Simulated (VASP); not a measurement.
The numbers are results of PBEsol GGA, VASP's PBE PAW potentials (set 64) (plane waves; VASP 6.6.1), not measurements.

Input for VASP

### POSCAR
```
HfS2
1.0
  1.7943541318  -3.1079123147   0.0000000000
  1.7943541318   3.1079123147   0.0000000000
  0.0000000000   0.0000000000   5.9074480166
Hf S
1 2
Cartesian
  0.0000000000   0.0000000000   5.9074480166
  1.7943541318   1.0359728435   1.4459851474
  1.7943541318  -1.0359728435   4.4614628692
```

**INCAR**
```
# general
SYSTEM  = HfS2
PREC    = Accurate
ENCUT   = 480
LREAL   = .FALSE.
LASPH   = .TRUE.

# electronic loop
EDIFF   = 1E-7   # SCF stop (eV)
NELM    = 100
ALGO    = Normal
LMAXMIX = 6

# smearing
ISMEAR  = 0
SIGMA   = 0.05

# functional
GGA     = PS   # PBEsol

# ions
IBRION  = 2
NSW     = 40   # most ionic steps
ISIF    = 3   # ions, shape and volume
EDIFFG  = -0.01
PSTRESS = 100   # kbar

# output
LWAVE   = .FALSE.
LCHARG  = .FALSE.
```

KPOINTS:
```
Regular mesh
0
Gamma
 8 8 4
0 0 0
```

POTCAR, in this order: Hf_pv S (PBE.64 set). Program: vasp_std.

The run wrote:

### OUTCAR
```
 ion  position               nearest neighbor table
   1  0.000  0.000  0.000-   2 2.53   3 2.53   3 2.53   2 2.53   3 2.53   2 2.53
   2  0.333  0.667  0.245-   1 2.53   1 2.53   1 2.53
   3  0.667  0.333  0.755-   1 2.53   1 2.53   1 2.53
  LATTYP: Found a hexagonal cell.
 ALAT       =     3.5887080832
 C/A-ratio  =     1.6461210775
 Subroutine PRICEL returns:
 Original cell was already a primitive cell.
 Subroutine GETGRP returns: Found 12 space group operations
The static configuration has the point symmetry D_3d.
The dynamic configuration has the point symmetry D_3d.
 Subroutine INISYM returns: Found 12 space group operations
 Subroutine IBZKPT returns following result:
 Found     35 irreducible k-points:

 Following reciprocal coordinates:
            Coordinates               Weight
  0.000000  0.000000  0.000000      1.000000
  0.125000  0.000000  0.000000      6.000000
  0.250000  0.000000  0.000000      6.000000
  0.375000 -0.000000  0.000000      6.000000
  0.500000  0.000000  0.000000      3.000000
  0.125000  0.125000  0.000000      6.000000
  0.250000  0.125000  0.000000     12.000000
...
```

File OSZICAR:
```
...
       N       E                     dE             d eps       ncg     rms          rms(c)
DAV:   1    -0.237602482901E+02    0.29017E-01   -0.26223E+00  1057   0.125E+01    0.365E+00
DAV:   2    -0.237250993109E+02    0.35149E-01   -0.12844E-01  1366   0.254E+00    0.123E+00
DAV:   3    -0.237150855827E+02    0.10014E-01   -0.19892E-02  1225   0.991E-01    0.799E-01
DAV:   4    -0.237137161645E+02    0.13694E-02   -0.19158E-03  1414   0.324E-01    0.654E-01
DAV:   5    -0.237134986988E+02    0.21747E-03   -0.59417E-04  1353   0.177E-01    0.124E-01
DAV:   6    -0.237135005601E+02   -0.18612E-05   -0.58437E-05  1225   0.537E-02    0.409E-02
DAV:   7    -0.237135013198E+02   -0.75976E-06   -0.24634E-06  1414   0.979E-03    0.110E-02
DAV:   8    -0.237135010025E+02    0.31730E-06   -0.53304E-07  1246   0.455E-03    0.591E-03
DAV:   9    -0.237135009032E+02    0.99351E-07   -0.61365E-08   602   0.194E-03
   9 F= -.20374209E+02 E0= -.20374058E+02  d E =0.805944E-02
       N       E                     dE             d eps       ncg     rms          rms(c)
DAV:   1    -0.237884837475E+02   -0.74983E-01   -0.10309E+00  1064   0.782E+00    0.231E+00
DAV:   2    -0.237733398136E+02    0.15144E-01   -0.55686E-02  1383   0.164E+00    0.799E-01
DAV:   3    -0.237692847733E+02    0.40550E-02   -0.85612E-03  1239   0.639E-01    0.477E-01
DAV:   4    -0.237686908256E+02    0.59395E-03   -0.88811E-04  1386   0.218E-01    0.376E-01
DAV:   5    -0.237686036669E+02    0.87159E-04   -0.21770E-04  1359   0.108E-01    0.933E-02
DAV:   6    -0.237686006811E+02    0.29858E-05   -0.25314E-05  1204   0.356E-02    0.269E-02
DAV:   7    -0.237686001349E+02    0.54617E-06   -0.15456E-06  1428   0.758E-03    0.763E-03
DAV:   8    -0.237686003235E+02   -0.18859E-06   -0.17030E-07   869   0.285E-03    0.231E-03
DAV:   9    -0.237686003814E+02   -0.57908E-07   -0.44039E-08   546   0.165E-03
  10 F= -.20386905E+02 E0= -.20386754E+02  d E =-.463652E-02
       N       E                     dE             d eps       ncg     rms          rms(c)
DAV:   1    -0.238006230585E+02   -0.32023E-01   -0.23959E-01  1106   0.344E+00    0.968E-01
DAV:   2    -0.237975061713E+02    0.31169E-02   -0.16401E-02  1367   0.831E-01    0.326E-01
DAV:   3    -0.237966022265E+02    0.90394E-03   -0.11730E-03  1267   0.258E-01    0.158E-01
DAV:   4    -0.237962212035E+02    0.38102E-03   -0.98589E-04  1379   0.232E-01    0.119E-01
DAV:   5    -0.237962185208E+02    0.26827E-05   -0.26103E-05  1323   0.403E-02    0.103E-01
DAV:   6    -0.237962086278E+02    0.98930E-05   -0.15986E-05  1379   0.262E-02    0.142E-02
DAV:   7    -0.237962080396E+02    0.58828E-06   -0.77931E-07  1317   0.605E-03    0.158E-02
DAV:   8    -0.237962079831E+02    0.56471E-07   -0.11325E-07   861   0.238E-03
  11 F= -.20388540E+02 E0= -.20388390E+02  d E =-.163542E-02
       N       E                     dE             d eps       ncg     rms          rms(c)
DAV:   1    -0.238003086969E+02   -0.41007E-02   -0.55549E-03  1099   0.524E-01    0.149E-01
DAV:   2    -0.238002371796E+02    0.71517E-04   -0.38327E-04  1373   0.127E-01    0.485E-02
DAV:   3    -0.238002159934E+02    0.21186E-04   -0.27559E-05  1268   0.395E-02    0.233E-02
DAV:   4    -0.238002069150E+02    0.90784E-05   -0.22436E-05  1372   0.349E-02    0.184E-02
DAV:   5    -0.238002066113E+02    0.30368E-06   -0.59263E-07  1330   0.608E-03    0.160E-02
DAV:   6    -0.238002058184E+02    0.79289E-06   -0.38796E-07  1323   0.409E-03    0.231E-03
DAV:   7    -0.238002057302E+02    0.88262E-07   -0.16620E-08   539   0.949E-04
  12 F= -.20388567E+02 E0= -.20388417E+02  d E =-.166265E-02
       N       E                     dE             d eps       ncg     rms          rms(c)
DAV:   1    -0.237969942137E+02    0.32116E-02   -0.13399E-01  1050   0.212E+00    0.696E-01
DAV:   2    -0.237972689894E+02   -0.27478E-03   -0.71671E-03  1351   0.551E-01    0.316E-01
DAV:   3    -0.237972292763E+02    0.39713E-04   -0.19655E-04  1348   0.984E-02    0.112E-01
DAV:   4    -0.237972260896E+02    0.31867E-05   -0.53650E-05  1337   0.474E-02    0.447E-02
DAV:   5    -0.237972261914E+02   -0.10178E-06   -0.23651E-06  1353   0.107E-02    0.204E-02
DAV:   6    -0.237972262540E+02   -0.62560E-07   -0.32437E-06  1309   0.108E-02    0.909E-03
DAV:   7    -0.237972261604E+02    0.93544E-07   -0.21248E-07   842   0.338E-03
  13 F= -.20388759E+02 E0= -.20388609E+02  d E =-.191726E-03
       N       E                     dE             d eps       ncg     rms          rms(c)
DAV:   1    -0.237986467379E+02   -0.14205E-02   -0.21987E-02  1050   0.857E-01    0.283E-01
DAV:   2    -0.237986901130E+02   -0.43375E-04   -0.11711E-03  1358   0.223E-01    0.128E-01
DAV:   3    -0.237986823925E+02    0.77205E-05   -0.32690E-05  1333   0.402E-02    0.441E-02
DAV:   4    -0.237986808153E+02    0.15772E-05   -0.87001E-06  1330   0.191E-02    0.179E-02
DAV:   5    -0.237986805765E+02    0.23886E-06   -0.39988E-07  1274   0.437E-03    0.794E-03
DAV:   6    -0.237986803512E+02    0.22530E-06   -0.51623E-07  1162   0.437E-03    0.379E-03
DAV:   7    -0.237986803742E+02   -0.23080E-07   -0.37897E-08   532   0.143E-03
  14 F= -.20388929E+02 E0= -.20388778E+02  d E =-.361398E-03
       N       E                     dE             d eps       ncg     rms          rms(c)
DAV:   1    -0.238092050610E+02   -0.10525E-01   -0.72081E-02  1050   0.185E+00    0.308E-01
DAV:   2    -0.238085040033E+02    0.70106E-03   -0.37317E-03  1162   0.463E-01    0.162E-01
DAV:   3    -0.238083334144E+02    0.17059E-03   -0.28119E-04  1427   0.114E-01    0.714E-02
DAV:   4    -0.238082635555E+02    0.69859E-04   -0.12448E-04  1295   0.729E-02    0.291E-02
DAV:   5    -0.238082577173E+02    0.58382E-05   -0.11037E-05  1416   0.240E-02    0.284E-02
DAV:   6    -0.238082561548E+02    0.15625E-05   -0.18085E-06  1365   0.987E-03    0.859E-03
DAV:   7    -0.238082560148E+02    0.13999E-06   -0.26687E-07   962   0.316E-03    0.450E-03
DAV:   8    -0.238082559810E+02    0.33869E-07   -0.42189E-08   553   0.141E-03
  15 F= -.20389137E+02 E0= -.20388986E+02  d E =-.207982E-03
       N       E                     dE             d eps       ncg     rms          rms(c)
DAV:   1    -0.238072566844E+02    0.99933E-03   -0.84143E-04  1050   0.200E-01    0.333E-02
DAV:   2    -0.238072483680E+02    0.83164E-05   -0.43614E-05  1162   0.501E-02    0.173E-02
DAV:   3    -0.238072463160E+02    0.20520E-05   -0.33517E-06  1434   0.125E-02    0.759E-03
DAV:   4    -0.238072455578E+02    0.75818E-06   -0.14265E-06  1302   0.784E-03    0.322E-03
DAV:   5    -0.238072456142E+02   -0.56376E-07   -0.11155E-07   735   0.258E-03
  16 F= -.20389140E+02 E0= -.20388989E+02  d E =-.210744E-03
       N       E                     dE             d eps       ncg     rms          rms(c)
DAV:   1    -0.238045206715E+02    0.27249E-02   -0.32689E-03  1071   0.422E-01    0.167E-01
DAV:   2    -0.238044546991E+02    0.65972E-04   -0.26087E-04  1372   0.996E-02    0.345E-02
DAV:   3    -0.238044409019E+02    0.13797E-04   -0.25105E-05  1267   0.359E-02    0.163E-02
DAV:   4    -0.238044378943E+02    0.30075E-05   -0.86604E-06  1415   0.221E-02    0.186E-02
DAV:   5    -0.238044379562E+02   -0.61891E-07   -0.26319E-07  1213   0.403E-03
  17 F= -.20389146E+02 E0= -.20388996E+02  d E =-.657478E-05
       N       E                     dE             d eps       ncg     rms          rms(c)
DAV:   1    -0.238055287705E+02   -0.10909E-02   -0.49007E-04  1071   0.163E-01    0.657E-02
DAV:   2    -0.238055194138E+02    0.93568E-05   -0.38243E-05  1372   0.383E-02    0.139E-02
DAV:   3    -0.238055172352E+02    0.21785E-05   -0.37857E-06  1267   0.139E-02    0.645E-03
DAV:   4    -0.238055165335E+02    0.70176E-06   -0.12623E-06  1415   0.843E-03    0.726E-03
DAV:   5    -0.238055164819E+02    0.51628E-07   -0.33035E-08   574   0.151E-03
  18 F= -.20389150E+02 E0= -.20389000E+02  d E =-.107607E-04
```

File OUTCAR:
```
------------------------ aborting loop because EDIFF is reached ----------------------------------------
  FORCE on cell =-STRESS in cart. coord.  units (eV):
  Direction    XX          YY          ZZ          XY          YZ          ZX
  --------------------------------------------------------------------------------------
  Total        3.4210078      3.4210065      3.4303102     -0.0000000      0.0000000      0.0000000
  in kB      100.1358673    100.1358275    100.4081541     -0.0000000      0.0000000      0.0000000
  external PRESSURE =       0.2266163 kB  Pullay stress =     100.0000000 kB
  volume of cell :       54.74
      direct lattice vectors                 reciprocal lattice vectors
     1.726663576 -2.990668447  0.000000000     0.289575808 -0.167186704  0.000000000
     1.726663576  2.990668447 -0.000000000     0.289575808  0.167186704 -0.000000000
     0.000000000  0.000000000  5.299916118     0.000000000  0.000000000  0.188682232
  FREE ENERGIE OF THE ION-ELECTRON SYSTEM (eV)
  ---------------------------------------------------
  free  energy   TOTEN  =       -23.8055164819 eV

  energy  without entropy=      -23.8052151551  energy(sigma->0) =      -23.80536582
  enthalpy is  TOTEN    =       -20.3891503661 eV   P V=        3.4163661158

 reached required accuracy - stopping structural energy minimisation
```
(Selected blocks of OUTCAR.)

File CONTCAR:
```
HfS2
   1.00000000000000
     1.7266635761732041   -2.9906684471888534    0.0000000000000000
     1.7266635761732041    2.9906684471888534   -0.0000000000000000
     0.0000000000000000    0.0000000000000001    5.2999161182307031
  Hf              S
     1     2
Direct
     0.0000000000000000    0.0000000000000000    0.0000000000000000
     0.3333330000000032    0.6666669999999968    0.2784795765670234
     0.6666669999999968    0.3333330000000032    0.7215204234329765
```

Energy and stress use the plane-wave basis of the starting cell. Without a dispersion term in the relaxation, distances and binding between the weakly bound layers, chains or molecules are unreliable, and so is what depends on them.

The compound is HfS2 in the 1T layered structure. This run relaxes it under an external pressure of 10 GPa. Symmetry was kept, so distortions that lower it aren't found.
